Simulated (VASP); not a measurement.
Wanted: the native input for a VASP 6.6.1 run.

```
Task                   : relaxation of cell and atoms
Functional             : PBE
Potentials or basis    : VASP PAW PBE potentials, release 64 (Cs_sv, Be, Ge_d)
Cutoff                 : 600 eV
k mesh                 : 4 × 4 × 4
Occupations            : gaussian, width 0.1 eV
Spin                   : no spin polarisation
Dipole correction      : no
Further INCAR settings : ALGO = Normal; EDIFF = 1e-06; IBRION = 2; EDIFFG = -0.04; NSW = 90; ISIF = 3
```

The structure of CsBe3Ge3 lies in POSCAR:

```
CsBe3Ge3
1.0
    5.1375208700      0.0000000000      0.0000000000
    0.0000000000      5.1375208700      0.0000000000
    0.0000000000      0.0000000000      5.1375208700
Cs Be Ge
1 3 3
Direct
    0.0000000000      0.0000000000      0.0000000000
    0.0000000000      0.5000000000      0.5000000000
    0.5000000000      0.0000000000      0.5000000000
    0.5000000000      0.5000000000      0.0000000000
    0.5000000000      0.0000000000      0.0000000000
    0.0000000000      0.5000000000      0.0000000000
    0.0000000000      0.0000000000      0.5000000000
```

The cell was built by a generator and needn't be a form met in nature.

The cell isn't the ideal one: species swapped into the Ca3PCl3 type (Pm-3m, No. 221).

These files were run (other wordings do the same):

INCAR

```
SYSTEM = CsBe3Ge3
PREC = Accurate
ENCUT = 600
EDIFF = 1E-6
ISMEAR = 0
SIGMA = 0.1
LREAL = .FALSE.
LASPH = .TRUE.
NELM = 80
ALGO = Normal
ISIF = 3
LWAVE = .FALSE.
LCHARG = .FALSE.
GGA = PE
IBRION = 2
NSW = 90
EDIFFG = -0.04
```

KPOINTS

```
Automatic mesh
0
G
  4 4 4
  0 0 0
```

Potentials or basis: VASP PAW PBE potentials, release 64 (Cs_sv, Be, Ge_d).

Launch:

```bash
$ cat potpaw_PBE.64/Cs_sv/POTCAR potpaw_PBE.64/Be/POTCAR potpaw_PBE.64/Ge_d/POTCAR > POTCAR
$ mpirun -np 1 vasp_std > vasp.out
```

Results of the run:

The relaxed volume is 22.79 Å³/atom and the relaxed cell is a = 5.423 Å, b = 5.423 Å, c = 5.423 Å, α = 90.00°, β = 90.00°, γ = 90.00°. The space group after relaxing (to 0.05 Å) is Pm-3m (No. 221) and the energy gained by relaxing is 85.4 meV/atom. The ionic steps are 2 and the pressure after relaxing is -0.2 GPa. The band gap on the k mesh is none (metal or under the smearing width).

Caveat: the volume moved by over 15 % at a fixed basis, so the end points are rough.

Wall time 96 s on 1 thread of Intel(R) Xeon(R) Platinum 8488C (Sapphire Rapids) (shared host), peak memory 0.29 GiB.
